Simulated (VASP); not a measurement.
Level of theory: LDA (Ceperley-Alder, Perdew-Zunger), VASP's LDA PAW potentials (set 64) (plane waves; VASP).

VASP input:

**POSCAR**
```
ZrS2
1.0
  1.8004202249  -3.1184193256   0.0000000000
  1.8004202249   3.1184193256   0.0000000000
  0.0000000000   0.0000000000   5.6218780471
Zr S
1 2
Cartesian
  1.8004202249   3.1184193256   0.0000000000
  1.8004202249   1.0394751875   1.4461692233
  1.8004202249  -1.0394751875   4.1757088238
```

File KPOINTS:
```
K-points
0
G
6 6 4
0 0 0
```

INCAR:
```
# general
SYSTEM  = ZrS2
PREC    = Accurate
ENCUT   = 400   # plane-wave cut-off (eV)
LREAL   = .FALSE.   # projection in real space or not
LASPH   = .TRUE.   # aspherical one-centre terms

# electronic loop
EDIFF   = 1E-6   # SCF stop (eV)
NELM    = 100
ALGO    = Normal
LMAXMIX = 4

# smearing
ISMEAR  = 0   # Gaussian
SIGMA   = 0.05   # width (eV)

# ions
IBRION  = 2
NSW     = 60
ISIF    = 3   # ions, shape and volume
EDIFFG  = -0.02   # ionic stop

# output
LWAVE   = .FALSE.
LCHARG  = .FALSE.
```

POTCAR, in this order: Zr_sv S (LDA.64 set). Program: vasp_std.

What VASP printed:

### OSZICAR
```
       N       E                     dE             d eps       ncg     rms          rms(c)
DAV:   1     0.148370941660E+03    0.14837E+03   -0.10734E+04   768   0.114E+03
DAV:   2    -0.177536792705E+02   -0.16612E+03   -0.16396E+03  1024   0.294E+02
DAV:   3    -0.252126610828E+02   -0.74590E+01   -0.74496E+01  1320   0.590E+01
DAV:   4    -0.253289997680E+02   -0.11634E+00   -0.11633E+00  1024   0.704E+00
DAV:   5    -0.253335265641E+02   -0.45268E-02   -0.45267E-02  1224   0.949E-01    0.184E+01
DAV:   6    -0.234822610913E+02    0.18513E+01   -0.78607E+00   896   0.158E+01    0.899E+00
DAV:   7    -0.233903173123E+02    0.91944E-01   -0.63900E-01  1152   0.478E+00    0.377E+00
DAV:   8    -0.233847607303E+02    0.55566E-02   -0.74892E-02  1040   0.176E+00    0.741E-01
DAV:   9    -0.233834067375E+02    0.13540E-02   -0.89787E-03   984   0.702E-01    0.396E-01
DAV:  10    -0.233834476945E+02   -0.40957E-04   -0.16789E-03  1160   0.315E-01    0.209E-01
DAV:  11    -0.233834051490E+02    0.42546E-04   -0.13283E-04  1016   0.885E-02    0.523E-02
DAV:  12    -0.233834069849E+02   -0.18359E-05   -0.22535E-05  1000   0.319E-02    0.202E-02
DAV:  13    -0.233834062652E+02    0.71964E-06   -0.34918E-06   848   0.102E-02
   1 F= -.23383406E+02 E0= -.23383406E+02  d E =-.233834E+02
       N       E                     dE             d eps       ncg     rms          rms(c)
DAV:   1    -0.233852244519E+02   -0.18175E-02   -0.64528E-02   880   0.237E+00    0.472E-01
DAV:   2    -0.233837052494E+02    0.15192E-02   -0.50005E-03   944   0.659E-01    0.155E-01
DAV:   3    -0.233833548837E+02    0.35037E-03   -0.14655E-03  1112   0.265E-01    0.554E-02
DAV:   4    -0.233833767308E+02   -0.21847E-04   -0.82258E-05  1248   0.524E-02    0.363E-02
DAV:   5    -0.233833949124E+02   -0.18182E-04   -0.32361E-05  1288   0.297E-02    0.152E-02
DAV:   6    -0.233833987849E+02   -0.38726E-05   -0.12160E-05  1320   0.200E-02    0.362E-03
DAV:   7    -0.233833987682E+02    0.16729E-07   -0.39427E-07   552   0.545E-03
   2 F= -.23383399E+02 E0= -.23383399E+02  d E =0.749701E-05
       N       E                     dE             d eps       ncg     rms          rms(c)
DAV:   1    -0.233839929407E+02   -0.59416E-03   -0.16903E-02   872   0.121E+00    0.242E-01
DAV:   2    -0.233835949592E+02    0.39798E-03   -0.12952E-03   928   0.336E-01    0.791E-02
DAV:   3    -0.233835037862E+02    0.91173E-04   -0.38770E-04  1144   0.136E-01    0.288E-02
DAV:   4    -0.233835095541E+02   -0.57679E-05   -0.20139E-05  1200   0.267E-02    0.187E-02
DAV:   5    -0.233835144415E+02   -0.48875E-05   -0.10500E-05  1232   0.163E-02    0.738E-03
DAV:   6    -0.233835152768E+02   -0.83521E-06   -0.22468E-06   864   0.942E-03
   3 F= -.23383515E+02 E0= -.23383515E+02  d E =-.109012E-03
```

**OUTCAR**
```
------------------------ aborting loop because EDIFF is reached ----------------------------------------
  FORCE on cell =-STRESS in cart. coord.  units (eV):
  Direction    XX          YY          ZZ          XY          YZ          ZX
  --------------------------------------------------------------------------------------
  Total       -0.0363824     -0.0363824      0.0275880      0.0000000      0.0000000      0.0000000
  in kB       -0.9217686     -0.9217686      0.6989576      0.0000000      0.0000000      0.0000000
  external PRESSURE =      -0.3815265 kB  Pullay stress =       0.0000000 kB
  volume of cell :       63.24
      direct lattice vectors                 reciprocal lattice vectors
     1.801081837 -3.119565272  0.000000000     0.277610928 -0.160278743  0.000000000
     1.801081837  3.119565272 -0.000000000     0.277610928  0.160278743  0.000000000
    -0.000000000  0.000000000  5.627591814     0.000000000  0.000000000  0.177695901
 POSITION                                       TOTAL-FORCE (eV/Angst)
 -----------------------------------------------------------------------------------
      0.00000     -0.00000      0.00000         0.000000     -0.000000     -0.000000
      1.80108      1.03986      1.44839        -0.000000      0.000000     -0.000743
      1.80108     -1.03986      4.17921        -0.000000     -0.000000      0.000743
 -----------------------------------------------------------------------------------
    total drift:                               -0.000000      0.000000      0.000000
  FREE ENERGIE OF THE ION-ELECTRON SYSTEM (eV)
  ---------------------------------------------------
  free  energy   TOTEN  =       -23.3835152768 eV

  energy  without entropy=      -23.3835152767  energy(sigma->0) =      -23.38351528

 reached required accuracy - stopping structural energy minimisation
```
(Selected blocks of OUTCAR.)

File CONTCAR:
```
ZrS2
   1.00000000000000
     1.8010818374667121   -3.1195652722037313    0.0000000000000000
     1.8010818374667121    3.1195652722037313   -0.0000000000000000
    -0.0000000000000000    0.0000000000000000    5.6275918144308035
  Zr              S
     1     2
Direct
     0.0000000000000000    0.0000000000000000    0.0000000000000000
     0.3333330000000032    0.6666669999999968    0.2573722020687145
     0.6666669999999968    0.3333330000000032    0.7426277979312854
```

The compound is ZrS2 in the 1T layered structure. This run relaxes it. Symmetry was kept, so distortions that lower it aren't found. The start is the result of an earlier pass.
